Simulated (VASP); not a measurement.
```
CELL_PARAMETERS angstrom
      6.62576     0.00000     0.00000
      0.00000     4.68512     0.00000
      0.00000     0.00000    24.66045
ATOMIC_POSITIONS crystal
  Ag 0.00000 0.00000 0.64249
  Ag 0.50000 0.50000 0.54750
  Ag 0.00000 0.00000 0.45250
  Ag 0.50000 0.50000 0.35751
  I  0.25000 0.00000 0.54750
  I  0.75000 0.50000 0.64249
  I  0.25000 0.00000 0.35751
  I  0.75000 0.50000 0.45250
```

Level of theory: PBE GGA, VASP's PBE PAW potentials (set 64) (plane waves; VASP). Numerical set-up: PREC = Normal, EDIFF = 1E-5, 400 eV cut-off, 3×4×1 Γ-centred mesh, Gaussian smearing of 0.050 eV, potentials Ag I.

**Question.** The ions are relaxed. What does this cell relax into?

**Answer.** 
```
CELL_PARAMETERS angstrom
      6.62576     0.00000     0.00000
      0.00000     4.68512     0.00000
      0.00000     0.00000    24.66045
ATOMIC_POSITIONS crystal
  Ag 0.93889 0.00000 0.61375
  Ag 0.52968 0.50000 0.55292
  Ag 0.02968 0.00000 0.44708
  Ag 0.43889 0.50000 0.38625
  I  0.27300 0.00000 0.54504
  I  0.75842 0.50000 0.64947
  I  0.25842 0.00000 0.35053
  I  0.77300 0.50000 0.45496
```

**Question.** How much energy does the relaxation gain?

**Answer.** The energy (σ→0) changes by -62.5 meV/atom, in 16 ionic steps.

| step | E(σ→0) (eV) | max force (eV/Å) | pressure (GPa) | volume (Å³) |
|---|---|---|---|---|
| 1 | -18.3736 | 0.605 | -0.30 | 765.52 |
| 2 | -18.4244 | 0.556 | -0.28 | 765.52 |
| 3 | -18.5376 | 0.394 | -0.20 | 765.52 |
| 4 | -18.5972 | 0.400 | 0.01 | 765.52 |
| 5 | -18.6713 | 0.339 | -0.03 | 765.52 |
| 6 | -18.7959 | 0.222 | -0.21 | 765.52 |
| 7 | -18.8002 | 0.288 | -0.26 | 765.52 |
| 8 | -18.8571 | 0.119 | -0.29 | 765.52 |
| 9 | -18.8603 | 0.119 | -0.26 | 765.52 |
| 10 | -18.8604 | 0.118 | -0.27 | 765.52 |
| 11 | -18.8669 | 0.041 | -0.20 | 765.52 |
| 12 | -18.8674 | 0.050 | -0.18 | 765.52 |
| 13 | -18.8697 | 0.030 | -0.17 | 765.52 |
| 14 | -18.8709 | 0.061 | -0.15 | 765.52 |
| 15 | -18.8723 | 0.042 | -0.13 | 765.52 |
| 16 | -18.8732 | 0.026 | -0.10 | 765.52 |

The cell is a thin slab with vacuum, built from AgI (zinc blende, whereas wurtzite is the usual form): (110) face.
